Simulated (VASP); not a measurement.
TeO2 (space group P2_12_12_1): the band gap from VASP (plane waves, PAW) at several levels of theory. Gaps are without spin-orbit coupling. Each level names its cell: its own relaxed one, PBE's, or the starting one. A gap is the smallest over the k-mesh and a band path; hybrids may have named points in place of the path, and GW has the mesh alone.

```json
[
 {"level": "PBEsol (own cell)", "band gap (eV)": "2.93"},
 {"level": "r2SCAN (own cell)", "band gap (eV)": "3.45"}
]
```

The cell of the PBEsol (own cell) run:

```cif
data_O8Te4
_chemical_formula_sum 'Te4 O8'
_space_group_name_H-M_alt 'P 1'
_space_group_IT_number 1
_cell_length_a 4.76341
_cell_length_b 4.86716
_cell_length_c 7.45799
_cell_angle_alpha 90.000
_cell_angle_beta 90.000
_cell_angle_gamma 90.000
loop_
_space_group_symop_operation_xyz
  'x, y, z'
loop_
_atom_site_label
_atom_site_type_symbol
_atom_site_fract_x
_atom_site_fract_y
_atom_site_fract_z
_atom_site_occupancy
Te1 Te 0.73169 0.51803 0.37661 1
Te2 Te 0.76831 0.48197 0.87661 1
Te3 Te 0.23169 0.98197 0.62339 1
Te4 Te 0.26831 0.01803 0.12339 1
O1 O 0.51213 0.13414 0.93340 1
O2 O 0.98787 0.86586 0.43340 1
O3 O 0.01213 0.36586 0.06660 1
O4 O 0.48787 0.63414 0.56660 1
O5 O 0.39850 0.23862 0.31993 1
O6 O 0.10150 0.76138 0.81993 1
O7 O 0.89850 0.26138 0.68007 1
O8 O 0.60150 0.73862 0.18007 1
```

Only levels that ran to the end are used. Left out are those held back, those with too coarse a band path, GW runs whose mesh misses a band edge, hybrids' fits of cells that aren't cubic and levels without matching references; a question may draw on a part of the rest.

The structure comes from a computed database's TeO2 entry (P2_12_12_1); how it stands against other phases isn't given here.
